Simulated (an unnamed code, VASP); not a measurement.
# CdGeAs2 (alpha-NaFeO2 type (invented)) in two plane-wave programs, part 2 of 2

One calculation is typed for both programs; each brings its own data sets. How far apart do they land? The cell is generated by rule, not measured, and may not be a known phase. The cell is taken from a series of runs on this material, whose earlier steps may have relaxed, scaled, displaced or heated it; both programs get it as it stands.

VASP 6.6.1 and the unnamed code.

So far: The structure; the unnamed code: relaxation of cell and atoms, PBEsol.

**3. VASP: relaxation of cell and atoms, PBEsol**

Level of this step: PBEsol; plane waves and PAW (Cd, Ge_d, As); invented cell (VASP).

The same cell, functional, mesh and smearing now go to VASP, with its own data sets.

Lines of VASP's logs that name or quote its potential files are left out.

INCAR reads:

```
SYSTEM = CdGeAs2
PREC = Accurate
ENCUT = 500
EDIFF = 1E-07
NELM = 120
ISMEAR = 0
SIGMA = 0.1
LREAL = .FALSE.
ALGO = Normal
GGA = PS
NBANDS = 24
LORBIT = 11
LWAVE = .FALSE.
LCHARG = .FALSE.
ISIF = 3
IBRION = 2
NSW = 80
EDIFFG = -0.005
LASPH = .TRUE.
GGA_COMPAT = .FALSE.
NELMIN = 4
KPAR = 2
```

POSCAR reads:

```
CdGeAs2
1.0
    1.8933250000      1.0931120000      6.5092640000
   -1.8933250000      1.0931120000      6.5092640000
    0.0000000000     -2.1862230000      6.5092640000
Cd Ge As
1 1 2
Direct
    0.0000000000      0.0000000000      0.0000000000
    0.5000000000      0.5000000000      0.5000000000
    0.2428102726      0.2428102726      0.2428102726
    0.7571897274      0.7571897274      0.7571897274
```

KPOINTS reads:

```
Automatic mesh
0
Gamma
15 15 15
0 0 0
```

PAW data sets: Cd, Ge_d and As (PBE family, release 64).

Launch:

```bash
$ mpirun -np 2 vasp_std
```

Numbers of over 12 decimals in the logs are rounded to 6 here.

The log of the run:

```text
[banner, memory and clock lines left out]
running    2 mpi-ranks, on    1 nodes
 distrk:  each k-point on    1 cores,    2 groups
 distr:  one band on    1 cores,    1 groups

 POSCAR found type information on POSCAR CdGeAs
 POSCAR found :  3 types and       4 ions
|                                                                             |
|               ----> ADVICE to this user running VASP <----                  |
|                                                                             |
|     You enforced a specific xc type in the INCAR file but a different       |
|     [... a line on the potential file left out ...]
|     I HOPE YOU KNOW WHAT YOU ARE DOING!                                     |
|                                                                             |

 LDA part: xc-table for (Slater+PW92), standard interpolation
 POSCAR, INCAR and KPOINTS ok, starting setup
 FFT: planning ... GRIDC
 FFT: planning ... GRID_SOFT
 FFT: planning ... GRID
 WAVECAR not read
 entering main loop
       N       E                     dE             d eps       ncg     rms          rms(c)
DAV:   1     0.267800265751E+03    0.26780E+03   -0.17421E+04 20008   0.259E+03
DAV:   2     0.148232405497E+02   -0.25298E+03   -0.24509E+03 17240   0.644E+02
DAV:   3    -0.155562991994E+02   -0.30380E+02   -0.30080E+02 20600   0.133E+02
DAV:   4    -0.165185752020E+02   -0.96228E+00   -0.96177E+00 18072   0.239E+01
DAV:   5    -0.165353581528E+02   -0.16783E-01   -0.16782E-01 20656   0.363E+00    0.517E+00
DAV:   6    -0.160748282244E+02    0.46053E+00   -0.12603E+00 19712   0.126E+01    0.469E+00
DAV:   7    -0.160618855584E+02    0.12943E-01   -0.20389E-01 19384   0.301E+00    0.254E+00
DAV:   8    -0.160560301629E+02    0.58554E-02   -0.21313E-02 19112   0.148E+00    0.284E-01
DAV:   9    -0.160553356209E+02    0.69454E-03   -0.26396E-03 20336   0.593E-01    0.744E-02
DAV:  10    -0.160553399591E+02   -0.43382E-05   -0.39924E-04 18256   0.144E-01    0.271E-02
DAV:  11    -0.160553375902E+02    0.23689E-05   -0.41292E-05 19944   0.683E-02    0.125E-02
DAV:  12    -0.160553389367E+02   -0.13464E-05   -0.54491E-06 18680   0.150E-02    0.425E-03
DAV:  13    -0.160553387622E+02    0.17443E-06   -0.66009E-07 19264   0.645E-03    0.121E-03
DAV:  14    -0.160553387111E+02    0.51175E-07   -0.17159E-07 13056   0.289E-03
   1 F= -.16055339E+02 E0= -.16050069E+02  d E =-.160553E+02
[... from here on, the cycles between the ionic steps are left out ...]
   2 F= -.16055709E+02 E0= -.16050416E+02  d E =-.370202E-03
   3 F= -.16055751E+02 E0= -.16050464E+02  d E =-.412489E-03
   4 F= -.16055751E+02 E0= -.16050464E+02  d E =-.412454E-03
   5 F= -.16055835E+02 E0= -.16050551E+02  d E =-.838430E-04
   6 F= -.16055942E+02 E0= -.16050670E+02  d E =-.190605E-03
   7 F= -.16055942E+02 E0= -.16050671E+02  d E =-.191014E-03
   8 F= -.16055942E+02 E0= -.16050671E+02  d E =-.191085E-03
 curvature:  -1.75 expect dE=-0.118E-04 dE for cont linesearch -0.128E-09
 trial: gam= 0.01321 g(F)=  0.509E-05 g(S)=  0.167E-05 ort =-0.917E-07 (trialstep = 0.153E+01)
 search vector abs. value=  0.678E-05
 bond charge predicted
       N       E                     dE             d eps       ncg     rms          rms(c)
DAV:   1    -0.160559808168E+02   -0.38568E-04   -0.88974E-04 20176   0.363E-01    0.417E-02
DAV:   2    -0.160559536387E+02    0.27178E-04   -0.81340E-05 20448   0.126E-01    0.162E-02
DAV:   3    -0.160559489346E+02    0.47041E-05   -0.76857E-06 20592   0.322E-02    0.101E-02
DAV:   4    -0.160559481344E+02    0.80016E-06   -0.17454E-06 20464   0.119E-02    0.154E-03
DAV:   5    -0.160559481328E+02    0.16307E-08   -0.25623E-07 14424   0.609E-03
   9 F= -.16055948E+02 E0= -.16050680E+02  d E =-.588302E-05
 trial-energy change:   -0.000006  1 .order   -0.000004   -0.000010    0.000002
 step:   1.3730(harm=  1.2515)  dis= 0.00049  next Energy=   -16.055948 (dE=-0.599E-05)
 reached required accuracy - stopping structural energy minimisation
```

From OUTCAR (step 3):

```text
ion  position               nearest neighbor table
   1  0.000  0.000  0.000-   4 2.81   3 2.81   4 2.81   4 2.81   3 2.81   3 2.81
   2  0.500  0.500  0.500-   3 2.64   4 2.64   3 2.64   3 2.64   4 2.64   4 2.64
   3  0.243  0.243  0.243-   2 2.64   2 2.64   2 2.64   1 2.81   1 2.81   1 2.81
   4  0.757  0.757  0.757-   2 2.64   2 2.64   2 2.64   1 2.81   1 2.81   1 2.81

  LATTYP: Found a trigonal (rhomboedric) cell.
 ALAT       =     6.8665924025
 COS(alpha) =     0.8479460182

 Subroutine GETGRP returns: Found 12 space group operations
 (whereof 12 operations were pure point group operations)

The static configuration has the point symmetry D_3d.

 Found    344 irreducible k-points:

   k-points           NKPTS =    344   k-points in BZ     NKDIM =    344   number of bands    NBANDS=     24

   dimension x,y,z NGX =    50 NGY =   50 NGZ =   50
   dimension x,y,z NGXF=   100 NGYF=  100 NGZF=  100

   ENCUT  =  500.0 eV  36.75 Ry    6.06 a.u.  12.52 12.52 12.52*2*pi/ulx,y,z

   NELECT =      36.0000    total number of electrons

 k-points in reciprocal lattice and weights: Automatic mesh
   0.00000000  0.00000000  0.00000000       0.000
   0.06666667 -0.00000000  0.00000000       0.002
   0.13333333 -0.00000000 -0.00000000       0.002
   0.20000000  0.00000000  0.00000000       0.002
   0.26666667 -0.00000000 -0.00000000       0.002
   0.33333333 -0.00000000 -0.00000000       0.002
   0.40000000 -0.00000000 -0.00000000       0.002
   0.46666667  0.00000000  0.00000000       0.002
   0.06666667  0.06666667  0.00000000       0.002
[...]
0.46666667  0.46666667  0.46666667       0.001
  -0.46666667  0.46666667  0.46666667       0.002

 average (electrostatic) potential at core
       1 -36.9588       2 -74.2606       3 -49.6663       4 -49.6663

 E-fermi :   4.6600

 k-point     1 :       0.0000    0.0000    0.0000
  band No.  band energies     occupation
    ...
     13      -2.9219      2.00000
     14       3.9468      2.00000
     15       4.0682      2.00000
     16       4.2489      2.00000
     17       4.2489      2.00000
     18       5.0968      0.00000
     19       5.0968      0.00000
     20       7.1176      0.00000
     21       7.7525      0.00000
     22       7.7525      0.00000
    ...

 k-point     2 :       0.0667   -0.0000    0.0000
  band No.  band energies     occupation
    ...
     13      -2.8818      2.00000
     14       2.9982      2.00000
     15       4.0553      2.00000
     16       4.0801      2.00000
     17       4.4038      1.99971
     18       5.0703      0.00000
     19       5.2367      0.00000
     20       7.2262      0.00000
     21       7.8035      0.00000
     22       7.9356      0.00000
    ...

 k-point     3 :       0.1333   -0.0000   -0.0000
  band No.  band energies     occupation
    ...
     13      -2.7535      2.00000
     14       1.9212      2.00000
     15       3.3063      2.00000
     16       3.7109      2.00000
     17       4.0360      2.00000
     18       4.9354      0.00010
     19       6.1992      0.00000
     20       6.6109      0.00000
     21       8.4129      0.00000
     22       8.7043      0.00000
    ...

  Total        0.0170898      0.0170898      0.0156902      0.0000000      0.0000000      0.0000000
  in kB        0.3374124      0.3374124      0.3097795      0.0000000      0.0000000      0.0000000
  external PRESSURE =       0.3282015 kB  Pullay stress =       0.0000000 kB

  energy-cutoff  :      500.00
  volume of cell :       81.15
      direct lattice vectors                 reciprocal lattice vectors
     1.891781219  1.092220700  6.545676228     0.264301175  0.152594359  0.050924193
    -1.891781219  1.092220700  6.545676228    -0.264301175  0.152594359  0.050924193
    -0.000000000 -2.184440394  6.545676227     0.000000000 -0.305188718  0.050924217

 POSITION                                       TOTAL-FORCE (eV/Angst)
 -----------------------------------------------------------------------------------
     -0.00000     -0.00000      0.00000         0.000000     -0.000000     -0.000000
     -0.00000      0.00000      9.81851        -0.000000     -0.000000     -0.000000
     -0.00000      0.00000      4.76595         0.000000     -0.000000     -0.002928
     -0.00000      0.00000     14.87108        -0.000000      0.000000      0.002928
 -----------------------------------------------------------------------------------
    total drift:                                0.000000     -0.000000     -0.000000

  FREE ENERGIE OF THE ION-ELECTRON SYSTEM (eV)
  ---------------------------------------------------
  free  energy   TOTEN  =       -16.0559481328 eV

  energy  without entropy=      -16.0454115470  energy(sigma->0) =      -16.05067984

 reached required accuracy - stopping structural energy minimisation

 total charge
# of ion       s       p       d       tot
------------------------------------------
    1        0.511   0.296   9.506  10.313
    2        1.177   1.022  10.054  12.253
    3        1.273   1.418   0.037   2.728
    4        1.273   1.418   0.037   2.728
--------------------------------------------------
tot          4.235   4.153  19.635  28.023

[... 3 further parts left out ...]
```

**4. Side by side**

Known differences besides the potentials themselves: the data sets hold 64 valence electrons in the unnamed code (on its default PAW (the set named soft_2) files) and 36 in VASP; the cutoff is 420 eV in the unnamed code and 500 eV in VASP; the unnamed code makes its cores anew for this functional, VASP keeps those of its PBE data sets; the unnamed code adds a Pulay correction to the stress that steers its cell, VASP none. Total energies have different zeros and are not compared.

The two programs side by side:

```csv
quantity,unnamed code,VASP,difference
volume (Å³),80.82,81.15,-0.40 %
"edge a after relaxation, in the typed setting (Å)",6.880,6.901,-0.29 %
```

**5. What came out**

| Property | Result |
| --- | --- |
| difference in volume (relaxation of cell and atoms, PBEsol) | -0.40 % |

The difference in volume is -0.40 % (relaxation of cell and atoms, PBEsol), within the 1.2 % picked in this series as the mark of a large difference, as far as the stopping tolerances let one tell. The data sets hold unlike numbers of valence electrons (64 in the unnamed code and 36 in VASP), so part of the differences may come from the potentials. How closely two codes agree says nothing of how well the functional describes the real material.

[Lines on the potential files, build, host, timing and source positions are cut from VASP's logs without a mark.]

[Logs are printed without paths, hosts, clocks, repeated set-up lines and the standing remarks that a program may print on its own settings, such as how far it seeks lower states.]

[Hosts, paths, dates, database ids (printed as entryN), source tags and the programs' standing remarks are cut or masked in the printed files.]

[VASP runs that did not converge can be left out without a line of their own.]
